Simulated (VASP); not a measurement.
# ReB2 in VASP: single point with PBE

Aim: the single point of ReB2 with PBE.

All numbers are computed with VASP 6.6.1; they aren't measurements. Logs are shortened: lines on timing, memory, paths and dates and some standing lists are left out, and cuts for length are marked.

## 1. The cell of the first run

The cell holds a disordered packing, 12 atoms: a = 4.129 Å, b = 5.184 Å, c = 5.431 Å, α = 80.93°, β = 89.42°, γ = 101.29°.

## 2. Single point, PBE

Input file INCAR:

```
ALGO = Normal
EDIFF = 1E-6
ENCUT = 420
GGA = PE
GGA_COMPAT = F
ISIF = 2
ISMEAR = 0
ISYM = 0
LASPH = T
LCHARG = F
LREAL = F
LWAVE = F
NBANDS = 54
NELM = 120
PREC = Accurate
SIGMA = 0.1
```

Input file KPOINTS:

```
k-points
0
Gamma
  3 3 3
```

Input file POSCAR:

```
ReB2
1.0
    4.1027076581     -0.4618712207      0.0693878512
   -0.4495561722      5.1448934523      0.4444695204
    0.0080695585      0.3951206267      5.4170667540
Re B
4 8
Direct
    0.1756287576      0.0744326296      0.9401748387
    0.5846736077      0.7223896377      0.1098178681
    0.9409884085      0.0670357194      0.4399896972
    0.0783341237      0.6001257411      0.7617976122
    0.9067067773      0.4217218813      0.1760904772
    0.2381284378      0.4845079870      0.4016020721
    0.0747694337      0.7463637509      0.2469072197
    0.6978151126      0.1582178624      0.8005654180
    0.5686457905      0.6928308658      0.5509100665
    0.4229218710      0.9969145727      0.5917991431
    0.4737139175      0.2502639924      0.2712166243
    0.5363371355      0.4484546359      0.8328178624
```

Potentials or basis: VASP PAW PBE potentials, release 64 (Re_sv_GW, B).

Started as:

```bash
cat potpaw_PBE.64/Re_sv_GW/POTCAR potpaw_PBE.64/B/POTCAR > POTCAR
mpirun -np 1 vasp_std > vasp.out
```

OUTCAR:

```text
EDIFF = 1E-6
   ENCUT = 420
   GGA = PE
   ISIF = 2
   ISMEAR = 0
   ISYM = 0
   LASPH = T
   LREAL = F
   NELM = 120
   PREC = Accurate

 ion  position               nearest neighbor table
   1  0.176  0.074  0.940-   7 2.16  12 2.19   8 2.22   8 2.22  10 2.27  11 2.39   4 2.74   2 2.78
                             2 2.80   4 2.85   3 2.87   3 2.90
   2  0.585  0.722  0.110-   7 2.15   6 2.17  12 2.21   5 2.23   7 2.26   9 2.38  11 2.42   8 2.55
                             1 2.78   1 2.80   4 2.88   3 2.93   4 2.99
   3  0.941  0.067  0.440-   5 2.17   9 2.22  10 2.23  10 2.23   6 2.25   7 2.25  11 2.33   8 2.35
                            11 2.44   1 2.87   1 2.90   4 2.91   2 2.93
   4  0.078  0.600  0.762-  12 2.20  12 2.23   9 2.25   6 2.26  10 2.31   5 2.34   8 2.49   9 2.50
                             1 2.74   1 2.85   2 2.88   3 2.91   2 2.99
   5  0.907  0.422  0.176-   7 1.79   6 1.86  11 1.86   3 2.17   2 2.23   4 2.34
   6  0.238  0.485  0.402-   7 1.74   9 1.85   5 1.86  11 1.91   2 2.17   3 2.25   4 2.26
   7  0.075  0.746  0.247-   6 1.74   5 1.79   2 2.15   1 2.16   3 2.25   2 2.26
   8  0.698  0.158  0.801-  12 1.79  10 1.80   1 2.22   1 2.22   3 2.35   4 2.49   2 2.55
   9  0.569  0.693  0.551-  12 1.81  10 1.84   6 1.85   3 2.22   4 2.25   2 2.38   4 2.50
  10  0.423  0.997  0.592-   8 1.80   9 1.84  11 1.99   3 2.23   3 2.23   1 2.27   4 2.31
  11  0.474  0.250  0.271-   5 1.86   6 1.91  10 1.99   3 2.33   1 2.39   2 2.42   3 2.44
  12  0.536  0.448  0.833-   8 1.79   9 1.81   1 2.19   4 2.20   2 2.21   4 2.23

IMPORTANT INFORMATION: All symmetrisations will be switched off!
NOSYMM: (Re-)initialisation of all symmetry stuff for point group C_1.

----------------------------------------------------------------------------------------

                                     Primitive cell

  volume of cell :     112.4813

  direct lattice vectors                    reciprocal lattice vectors
     4.102707658 -0.461871221  0.069387851     0.246215364  0.021682391 -0.001948289
    -0.449556172  5.144893452  0.444469520     0.022487337  0.197580318 -0.014444999
     0.008069559  0.395120627  5.417066754    -0.004998884 -0.016489168  0.185811915

  length of vectors
     4.129206925  5.183587806  5.431463674     0.247175904  0.199379839  0.186609082

  position of ions in fractional coordinates (direct lattice)
     0.175628758  0.074432630  0.940174839
     0.584673608  0.722389638  0.109817868
     0.940988408  0.067035719  0.439989697
     0.078334124  0.600125741  0.761797612
     0.906706777  0.421721881  0.176090477
     0.238128438  0.484507987  0.401602072
     0.074769434  0.746363751  0.246907220
     0.697815113  0.158217862  0.800565418
     0.568645790  0.692830866  0.550910067
     0.422921871  0.996914573  0.591799143
     0.473713917  0.250263992  0.271216624
     0.536337135  0.448454636  0.832817862

  ion indices of the primitive-cell ions
   primitive index   ion index
                 1           1
                 2           2
                 3           3
                 4           4
                 5           5
                 6           6
                 7           7
                 8           8
                 9           9
                10          10
                11          11
                12          12

----------------------------------------------------------------------------------------

 KPOINTS: k-points

Automatic generation of k-mesh.
 Grid dimensions read from file:
 generate k-points for:    3    3    3

 Generating k-lattice:

  Cartesian coordinates                     Fractional coordinates (reciprocal lattice)
     0.082071788  0.007227464 -0.000649430     0.333333333  0.000000000  0.000000000
     0.007495779  0.065860106 -0.004815000     0.000000000  0.333333333 -0.000000000
    -0.001666295 -0.005496389  0.061937305     0.000000000  0.000000000  0.333333333

  Length of vectors
     0.082391968  0.066459946  0.062203027

  Shift w.r.t. Gamma in fractional coordinates (k-lattice)
     0.000000000  0.000000000  0.000000000

 Subroutine IBZKPT returns following result:
 ===========================================

 Found     14 irreducible k-points:

 Following reciprocal coordinates:
            Coordinates               Weight
  0.000000  0.000000  0.000000      1.000000
  0.333333 -0.000000 -0.000000      2.000000
  0.000000  0.333333  0.000000      2.000000
  0.333333  0.333333 -0.000000      2.000000
 -0.333333  0.333333  0.000000      2.000000
  0.000000 -0.000000  0.333333      2.000000
  0.333333 -0.000000  0.333333      2.000000
 -0.333333 -0.000000  0.333333      2.000000
 -0.000000  0.333333  0.333333      2.000000
  0.333333  0.333333  0.333333      2.000000
 -0.333333  0.333333  0.333333      2.000000
  0.000000 -0.333333  0.333333      2.000000
  0.333333 -0.333333  0.333333      2.000000
 -0.333333 -0.333333  0.333333      2.000000
   k-points           NKPTS =     14   k-points in BZ     NKDIM =     14   number of bands    NBANDS=     54
   number of dos      NEDOS =    301   number of ions     NIONS =     12
   total plane-waves  NPLWV =  36288
   dimension x,y,z NGX =    28 NGY =   36 NGZ =   36
   dimension x,y,z NGXF=    56 NGYF=   72 NGZF=   72
   ions per type =               4   8
   NGX,Y,Z   is equivalent  to a cutoff of  11.27, 11.55, 11.02 a.u.
   NGXF,Y,Z  is equivalent  to a cutoff of  22.55, 23.09, 22.04 a.u.
 SYSTEM =  unknown system
   PREC   = accura    normal or accurate (medium, high low for compatibility)
   ISTART =      0    job   : 0-new  1-cont  2-samecut
   ICHARG =      2    charge: 1-file 2-atom 10-const
   ISPIN  =      1    spin polarized calculation?
   LNONCOLLINEAR =      F non collinear calculations
   LSORBIT =      F    spin-orbit coupling
   LASPH  =      T    aspherical Exc in radial PAW
   ENCUT  =  420.0 eV  30.87 Ry    5.56 a.u.   6.90  8.66  9.08*2*pi/ulx,y,z
   NELM   =    120;   NELMIN=  2; NELMDL= -5     # of ELM steps
   EDIFF  = 0.1E-05   stopping-criterion for ELM
   LREAL  =      F    real-space projection
   EDIFFG = 0.1E-04   stopping-criterion for IOM
   NSW    =      0    number of steps for IOM
   IBRION =     -1    ionic relax: 0-MD 1-quasi-New 2-CG
   NFREE  =      0    steps in history (QN), initial steepest desc. (CG)
   ISIF   =      2    stress and relaxation
   ISYM   =      0    0-nonsym 1-usesym 2-fastsym
   POTIM  = 0.5000    time-step for ionic-motion
   TEBEG  =    0.0;   TEEND  =   0.0 temperature during run
   PSTRESS=    0.0 pullay stress
   NELECT =      84.0000    total number of electrons
   NUPDOWN=      -1.0000    fix difference up-down
   EMIN   =  10.00;   EMAX   =-10.00  energy-range for DOS
   EFERMI =   0.00;   METHOD = LEGACY
   ISMEAR =     0;   SIGMA  =   0.10  broadening in eV -4-tet -1-fermi 0-gaus
   EFERMI_NEDOS =   21; number of points for ismear=-14 and -15
   IALGO  =     38    algorithm
   IMIX   =      4    mixing-type and parameters
     AMIX     =   0.40;   BMIX     =  1.00
     AMIX_MAG =   1.60;   BMIX_MAG =  1.00
  volume/ion in A,a.u.               =       9.37        63.26
  Fermi-wavevector in a.u.,A,eV,Ry     =   1.485278  2.806769 30.015161  2.206052
  Thomas-Fermi vector in A             =   2.598710
   LORBIT       =      0    0 simple, 1 ext, 2 COOP (PROOUT), +10 PAW based schemes
   GGA     = PE    functional components
   LHFCALC =     F    Hartree Fock is set to
   AEXX    =    0.0000 exact exchange contribution
   IVDW    =     0    specifies the selected vdW correction
   LEPSILON=     F    determine dielectric tensor
   LRPA    =     F    only Hartree local field effects (RPA)
 non-spin polarized calculation
 Gauss-broadening in eV      SIGMA  =   0.10
  energy-cutoff  :      420.00
  volume of cell :      112.48
 maximum number of plane-waves:      2215
   NGX = 13   NGY = 17   NGZ = 19

 number of electron      83.9999998 magnetization

 Free energy of the ion-electron system (eV)
  ---------------------------------------------------
  ext. energy  EPLUGINS =         0.00000000
  ---------------------------------------------------
  free energy    TOTEN  =      -109.99882851 eV

  energy without entropy =     -109.98407324  energy(sigma->0) =     -109.99145088

 E-fermi :  10.6363     XC(G=0): -13.2469

 val. band max:       10.6219128045   @ k =   0.3333  -0.3333   0.3333
 cond. band min:      10.7265644808   @ k =   0.3333   0.3333  -0.0000
 fundamental gap:      0.1046516763
 Fermi energy:        10.6363064933

 k-point     1 :       0.0000    0.0000    0.0000
  band No.  band energies     occupation
      1     -69.7245      2.00000
      2     -69.6540      2.00000
      3     -69.5183      2.00000
      4     -69.4755      2.00000
      5     -31.8425      2.00000
      6     -31.8064      2.00000
[... 46 lines left out ...]
     53      15.7463      0.00000
     54      16.2626      0.00000

 k-point     2 :       0.3333   -0.0000   -0.0000
  band No.  band energies     occupation
      1     -69.7224      2.00000
      2     -69.6552      2.00000
      3     -69.5192      2.00000
      4     -69.4755      2.00000
      5     -31.8690      2.00000
      6     -31.8091      2.00000
[... 46 lines left out ...]
     53      15.4512      0.00000
     54      16.0638      0.00000

 k-point     3 :       0.0000    0.3333    0.0000
  band No.  band energies     occupation
      1     -69.7243      2.00000
      2     -69.6529      2.00000
      3     -69.5197      2.00000
      4     -69.4755      2.00000
      5     -31.8315      2.00000
      6     -31.7735      2.00000
[... 46 lines left out ...]
     53      15.9405      0.00000
     54      16.2636      0.00000
[... 514 lines left out ...]
 k-point    13 :       0.3333   -0.3333    0.3333
  band No.  band energies     occupation
      1     -69.7223      2.00000
      2     -69.6538      2.00000
      3     -69.5189      2.00000
      4     -69.4773      2.00000
      5     -31.8541      2.00000
      6     -31.7936      2.00000
[... 46 lines left out ...]
     53      15.2376      0.00000
     54      15.7897      0.00000

 k-point    14 :      -0.3333   -0.3333    0.3333
  band No.  band energies     occupation
      1     -69.7223      2.00000
      2     -69.6538      2.00000
      3     -69.5189      2.00000
      4     -69.4773      2.00000
      5     -31.8471      2.00000
      6     -31.7958      2.00000
[... 46 lines left out ...]
     53      15.5525      0.00000
     54      16.1777      0.00000

------------------------ aborting loop because EDIFF is reached ----------------------------------------

  FORCE on cell =-STRESS in cart. coord.  units (eV):
  Direction    XX          YY          ZZ          XY          YZ          ZX
  --------------------------------------------------------------------------------------
  -------------------------------------------------------------------------------------
  Total       -0.3803351     -0.4115506     -0.5204639      0.0227688     -0.0344154     -0.0189090
  in kB       -5.4174736     -5.8621066     -7.4134623      0.3243183     -0.4902117     -0.2693385
  external PRESSURE =      -6.2310142 kB  Pullay stress =       0.0000000 kB

 VOLUME and BASIS-vectors are now :
 -----------------------------------------------------------------------------
  energy-cutoff  :      420.00
  volume of cell :      112.48
      direct lattice vectors                 reciprocal lattice vectors
     4.102707658 -0.461871221  0.069387851     0.246215364  0.021682391 -0.001948289
    -0.449556172  5.144893452  0.444469520     0.022487337  0.197580318 -0.014444999
     0.008069559  0.395120627  5.417066754    -0.004998884 -0.016489168  0.185811915

 POSITION                                       TOTAL-FORCE (eV/Angst)
 -----------------------------------------------------------------------------------
      0.69468      0.67331      5.13826        -0.003816     -0.001508     -0.029666
      2.07488      3.48997      0.95654         0.005918      0.028859      0.019381
      3.83401      0.08413      2.47854        -0.016955     -0.013216      0.002766
      0.05774      3.35240      4.39888        -0.019142     -0.003541      0.009074
      3.53179      1.82051      1.20425        -0.008579     -0.017437      0.005534
      0.76240      2.54144      2.40738         0.000229     -0.009045     -0.005410
     -0.02678      3.90299      1.67444        -0.010608      0.009506      0.003681
      2.79826      0.80803      4.45546         0.006237      0.013615      0.007105
      2.02597      3.51958      3.33172         0.016924     -0.000595     -0.003996
      1.29173      5.16752      3.67826         0.003243     -0.000326     -0.007140
      1.83319      1.17595      1.61330         0.015880      0.002059     -0.007880
      2.00555      2.38860      4.74797         0.010668     -0.008372      0.006551
 -----------------------------------------------------------------------------------
    total drift:                               -0.000124     -0.000021     -0.001241

  FREE ENERGIE OF THE ION-ELECTRON SYSTEM (eV)
  ---------------------------------------------------
  free  energy   TOTEN  =      -109.9988285106 eV

  energy  without entropy=     -109.9840732398  energy(sigma->0) =     -109.99145088
```

Wall time 93 s (1 thread of Intel Xeon Platinum 8488C (Sapphire Rapids), shared host); peak memory 0.2 GiB.

Results:

| Quantity | Value |
| --- | --- |
| Free energy | -109.9988 eV |
| Pressure | -0.6 GPa |
| Largest force | 0.035 eV/Å |
| Band gap on the k mesh | zero (bands 42 and 43 overlap by 0.03 eV) |

Forces on the atoms (eV/Å):
```
Re  -0.004 -0.002 -0.030
Re   0.006  0.029  0.019
Re  -0.017 -0.013  0.003
Re  -0.019 -0.004  0.009
B   -0.009 -0.017  0.006
B    0.000 -0.009 -0.005
B   -0.011  0.010  0.004
B    0.006  0.014  0.007
B    0.017 -0.001 -0.004
B    0.003  0.000 -0.007
B    0.016  0.002 -0.008
B    0.011 -0.008  0.007
```

Caveat: the k points lie up to 0.52 Å⁻¹ apart; spin-orbit coupling is left out, which moves the levels of the heavy elements.

The gap in the log of VASP goes by the Fermi energy; the results here count the filled bands.